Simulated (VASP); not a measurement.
A VASP calculation is set up with these files.

KPOINTS:
```
Automatic mesh
0
Gamma
7 7 7
0 0 0
```

**INCAR**
```
SYSTEM = LiCrO2
PREC = Accurate
ENCUT = 520
EDIFF = 1E-6
NELM = 100
ALGO = Normal
LREAL = .FALSE.
LASPH = .TRUE.
ISMEAR = 0
SIGMA = 0.05
GGA = PE
LMAXMIX = 4
ISPIN = 2
LORBIT = 10
LWAVE = .FALSE.
LCHARG = .FALSE.
ISIF = 2
IBRION = 0
NSW = 3
TEBEG = 300
```

POSCAR:
```
LiCrO2
1
    1.4596350000     0.8427210000     4.7509070000
   -1.4596350000     0.8427210000     4.7509070000
    0.0000000000    -1.6854410000     4.7509070000
Li Cr O
1 1 2
Direct
  0.0000000000   0.0000000000   0.0000000000
  0.5000000000   0.5000000000   0.5000000000
  0.2418800000   0.2418800000   0.2418800000
  0.7581200000   0.7581200000   0.7581200000
```

POTCAR, in this order: Li_sv Cr_pv O (PBE.64 set). Program: vasp_std. The INCAR's line for the spin-polarised start is left out here.

**Question.** Does this input run properly? What does VASP do?

**Answer.** There is a fault: molecular dynamics (IBRION = 0) was asked for without POTIM. VASP stops with an error: Fatal error! IBRION=0, but no entry for POTIM on file INCAR. MUST be specified! ----> I REFUSE TO CONTINUE WITH THIS SICK JOB ... BYE!!! <----



To mend it, set POTIM to the time step in fs (1 to 2 fs suits most solids). The plain static run on this cell (PBE GGA, plane waves, VASP's PBE PAW potentials (set 64)) converges, and its OSZICAR ends with
```
   1 F= -.29591988E+02 E0= -.29591988E+02  d E =-.853627E-15  mag=     3.0000
```

The structure comes from a computed database's LiCrO2 entry (R-3m); how it stands against other phases isn't given here. The cell was not relaxed at this level.
